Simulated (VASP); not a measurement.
Output of a VASP run:

File OUTCAR:
```
 ion  position               nearest neighbor table
   1  0.000  0.000  0.500-   3 2.59   4 2.59   4 2.59   3 2.59   4 2.59   3 2.59   2 2.84   2 2.84
  LATTYP: Found a hexagonal cell.
 ALAT       =     3.7545945509
 C/A-ratio  =     1.5105998880
 Subroutine PRICEL returns:
 Original cell was already a primitive cell.
 Subroutine GETGRP returns: Found 24 space group operations
The static configuration has the point symmetry D_3d.
 The point group associated with its full space group is D_6h.
The dynamic configuration has the point symmetry D_3d.
The overall configuration has the point symmetry D_3d.
 Subroutine INISYM returns: Found 24 space group operations
 Subroutine IBZKPT returns following result:
 Found     36 irreducible k-points:

 Following reciprocal coordinates:
            Coordinates               Weight
  0.000000  0.000000  0.000000      1.000000
  0.111111  0.000000  0.000000      6.000000
  0.222222  0.000000  0.000000      6.000000
  0.333333  0.000000  0.000000      6.000000
  0.444444  0.000000  0.000000      6.000000
  0.111111  0.111111  0.000000      6.000000
  0.222222  0.111111  0.000000     12.000000
  0.333333  0.111111  0.000000     12.000000
  0.444444  0.111111  0.000000      6.000000
  0.222222  0.222222  0.000000      6.000000
  0.333333  0.222222  0.000000     12.000000
  0.333333  0.333333  0.000000      2.000000
  0.000000  0.000000  0.200000      2.000000
  0.111111  0.000000  0.200000     12.000000
  0.222222  0.000000  0.200000     12.000000
  0.333333  0.000000  0.200000     12.000000
  0.444444  0.000000  0.200000     12.000000
  0.111111  0.111111  0.200000     12.000000
  0.222222  0.111111  0.200000     24.000000
  0.333333  0.111111  0.200000     24.000000
  0.444444  0.111111  0.200000     12.000000
  0.222222  0.222222  0.200000     12.000000
  0.333333  0.222222  0.200000     24.000000
  0.333333  0.333333  0.200000      4.000000
  0.000000  0.000000  0.400000      2.000000
  0.111111  0.000000  0.400000     12.000000
  0.222222  0.000000  0.400000     12.000000
  0.333333  0.000000  0.400000     12.000000
  0.444444  0.000000  0.400000     12.000000
  0.111111  0.111111  0.400000     12.000000
  0.222222  0.111111  0.400000     24.000000
  0.333333  0.111111  0.400000     24.000000
  0.444444  0.111111  0.400000     12.000000
  0.222222  0.222222  0.400000     12.000000
  0.333333  0.222222  0.400000     24.000000
  0.333333  0.333333  0.400000      4.000000
   k-points           NKPTS =     36   k-points in BZ     NKDIM =     36   number of bands    NBANDS=     26
   number of dos      NEDOS =    301   number of ions     NIONS =      4
   total plane-waves  NPLWV =  23040
   dimension x,y,z NGX =    24 NGY =   24 NGZ =   40
   dimension x,y,z NGXF=    48 NGYF=   48 NGZF=   80
   ions per type =               2   2
   PREC   = accura    normal or accurate (medium, high low for compatibility)
   ISTART =      0    job   : 0-new  1-cont  2-samecut
   ICHARG =      2    charge: 1-file 2-atom 10-const
   ISPIN  =      2    spin polarized calculation?
   LNONCOLLINEAR =      F non collinear calculations
   LSORBIT =      F    spin-orbit coupling
   INIWAV =      1    electr: 0-lowe 1-rand  2-diag
   ENCUT  =  400.0 eV  29.40 Ry    5.42 a.u.   6.12  6.12  9.25*2*pi/ulx,y,z
   NELM   =    100;   NELMIN=  2; NELMDL= -5     # of ELM steps
   EDIFF  = 0.1E-05   stopping-criterion for ELM
   LREAL  =      F    real-space projection
   NLSPLINE    = F    spline interpolate recip. space projectors
   LMAXMIX     =    4 max onsite mixed and CHGCAR
   VOSKOWN=      0    Vosko Wilk Nusair interpolation
   EDIFFG = -.2E-01   stopping-criterion for IOM
   NSW    =     60    number of steps for IOM
   NBLOCK =      1;   KBLOCK =     60    inner block; outer block
   IBRION =      2    ionic relax: 0-MD 1-quasi-New 2-CG
   NFREE  =      1    steps in history (QN), initial steepest desc. (CG)
   ISIF   =      3    stress and relaxation
...
```

### OSZICAR
```
       N       E                     dE             d eps       ncg     rms          rms(c)
DAV:   1     0.269300039186E+03    0.26930E+03   -0.17885E+04  4240   0.125E+03
DAV:   2    -0.505487836986E+02   -0.31985E+03   -0.30733E+03  3826   0.381E+02
DAV:   3    -0.688284141540E+02   -0.18280E+02   -0.17837E+02  4394   0.977E+01
DAV:   4    -0.692315071567E+02   -0.40309E+00   -0.40069E+00  4138   0.137E+01
DAV:   5    -0.692373590174E+02   -0.58519E-02   -0.58508E-02  4292   0.192E+00    0.175E+01
DAV:   6    -0.648593207966E+02    0.43780E+01   -0.38489E+01  3970   0.693E+01    0.207E+01
DAV:   7    -0.609706742361E+02    0.38886E+01   -0.85976E+00  3892   0.358E+01    0.698E+00
DAV:   8    -0.608208690065E+02    0.14981E+00   -0.11481E+00  3964   0.721E+00    0.456E+00
DAV:   9    -0.606098641598E+02    0.21100E+00   -0.34569E-01  4182   0.532E+00    0.260E+00
DAV:  10    -0.608089626592E+02   -0.19910E+00   -0.12137E-01  3910   0.323E+00    0.114E+00
DAV:  11    -0.608643844042E+02   -0.55422E-01   -0.27535E-02  4186   0.140E+00    0.260E-01
DAV:  12    -0.608740671963E+02   -0.96828E-02   -0.89963E-03  3892   0.615E-01    0.154E-01
DAV:  13    -0.608746722218E+02   -0.60503E-03   -0.80354E-04  4094   0.176E-01    0.696E-02
DAV:  14    -0.608745771523E+02    0.95070E-04   -0.23724E-04  4246   0.101E-01    0.218E-02
DAV:  15    -0.608745956795E+02   -0.18527E-04   -0.52889E-05  3880   0.484E-02    0.181E-02
DAV:  16    -0.608745976621E+02   -0.19826E-05   -0.23809E-06  3580   0.143E-02    0.101E-02
DAV:  17    -0.608746056505E+02   -0.79884E-05   -0.58866E-06  3742   0.141E-02    0.171E-03
DAV:  18    -0.608746063376E+02   -0.68709E-06   -0.41812E-07  2010   0.477E-03
   1 F= -.60874606E+02 E0= -.60874867E+02  d E =-.608746E+02  mag=     7.3065
       N       E                     dE             d eps       ncg     rms          rms(c)
DAV:   1    -0.608814125247E+02   -0.68069E-02   -0.91064E-02  3916   0.369E+00    0.795E-01
DAV:   2    -0.608769545710E+02    0.44580E-02   -0.42078E-02  3958   0.267E+00    0.855E-01
DAV:   3    -0.608750020346E+02    0.19525E-02   -0.45248E-03  3962   0.905E-01    0.126E-01
DAV:   4    -0.608748129698E+02    0.18906E-03   -0.61570E-04  4378   0.198E-01    0.765E-02
DAV:   5    -0.608747637382E+02    0.49232E-04   -0.27409E-04  3954   0.137E-01    0.275E-02
DAV:   6    -0.608747546575E+02    0.90806E-05   -0.10377E-05  3902   0.236E-02    0.135E-02
DAV:   7    -0.608747547902E+02   -0.13267E-06   -0.29606E-06  3684   0.137E-02
   2 F= -.60874755E+02 E0= -.60875008E+02  d E =-.148453E-03  mag=     7.2979
```

### OUTCAR
```
------------------------ aborting loop because EDIFF is reached ----------------------------------------
  FORCE on cell =-STRESS in cart. coord.  units (eV):
  Direction    XX          YY          ZZ          XY          YZ          ZX
  --------------------------------------------------------------------------------------
  Total        0.0193448      0.0193448      0.0443685      0.0000000      0.0000000      0.0000000
  in kB        0.4490616      0.4490614      1.0299488      0.0000000      0.0000000      0.0000000
  external PRESSURE =       0.6426906 kB  Pullay stress =       0.0000000 kB
  volume of cell :       69.02
      direct lattice vectors                 reciprocal lattice vectors
     1.874959890 -3.247525285  0.000000000     0.266672371 -0.153963389 -0.000000000
     1.874959890  3.247525285 -0.000000000     0.266672371  0.153963389  0.000000000
     0.000000000 -0.000000000  5.667545930     0.000000000  0.000000000  0.176443211
 POSITION                                       TOTAL-FORCE (eV/Angst)
 -----------------------------------------------------------------------------------
      1.87496     -3.24753      2.83377         0.000000      0.000000      0.000000
      1.87496     -3.24753      0.00000         0.000000      0.000000      0.000000
      1.87496      1.08251      1.41689         0.000000     -0.000000     -0.000000
      1.87496     -1.08251      4.25066        -0.000000      0.000000      0.000000
 -----------------------------------------------------------------------------------
    total drift:                                0.000000     -0.000000     -0.000000
  FREE ENERGIE OF THE ION-ELECTRON SYSTEM (eV)
  ---------------------------------------------------
  free  energy   TOTEN  =       -60.8747547902 eV

  energy  without entropy=      -60.8755149519  energy(sigma->0) =      -60.87500818

 total charge

# of ion       s       p       d       tot
------------------------------------------
    1        0.299   6.248   4.975  11.522
    2        0.299   6.248   4.975  11.522
    3        1.235   1.578   0.043   2.856
    4        1.235   1.578   0.043   2.856
--------------------------------------------------
tot          3.068  15.653  10.035  28.756

 magnetization (x)

# of ion       s       p       d       tot
------------------------------------------
    1        0.042   0.035   3.679   3.756
    2        0.042   0.035   3.679   3.756
    3        0.020  -0.195   0.009  -0.167
    4        0.020  -0.195   0.009  -0.167
--------------------------------------------------
tot          0.123  -0.321   7.376   7.178

 reached required accuracy - stopping structural energy minimisation
```
(Selected blocks of OUTCAR.)

### POSCAR
```
MnAs
1
    1.8772974959    -3.2515741347    -0.0000000000
    1.8772974959     3.2515741347     0.0000000000
   -0.0000000000    -0.0000000000     5.6716901079
Mn As
2 2
Direct
  1.0000000000   1.0000000000   0.5000000000
  1.0000000000   1.0000000000   0.0000000000
  0.3333330000   0.6666670000   0.2500000000
  0.6666670000   0.3333330000   0.7500000000
```

**Question.** Write an INCAR and KPOINTS that could have produced this output.

**Answer.** One answer among several that fit: the input of the run itself, r2SCAN meta-GGA, plane waves, VASP's PBE PAW potentials (set 64).

### INCAR
```
# general
SYSTEM  = MnAs
PREC    = Accurate
ENCUT   = 400
LREAL   = F
LASPH   = T

# electronic loop
EDIFF   = 1E-6
NELM    = 100
ALGO    = Normal
LMAXMIX = 4
LMIXTAU = T

# smearing
ISMEAR  = 1
SIGMA   = 0.1

# functional
METAGGA = R2SCAN

# spin
ISPIN   = 2
MAGMOM  = 3.8 3.8 -0.2 -0.2

# ions
IBRION  = 2
NSW     = 60
ISIF    = 3
EDIFFG  = -0.02

# output
LWAVE   = F
LCHARG  = F
LORBIT  = 10
```

File KPOINTS:
```
K-points
0
Gamma
 9 9 5
```

POTCAR, in this order: Mn_pv As (PBE.64 set). Program: vasp_std.

The compound is MnAs in the NiAs type structure. This run relaxes it. Symmetry was kept, so distortions that lower it aren't found. The start is the result of an earlier pass.
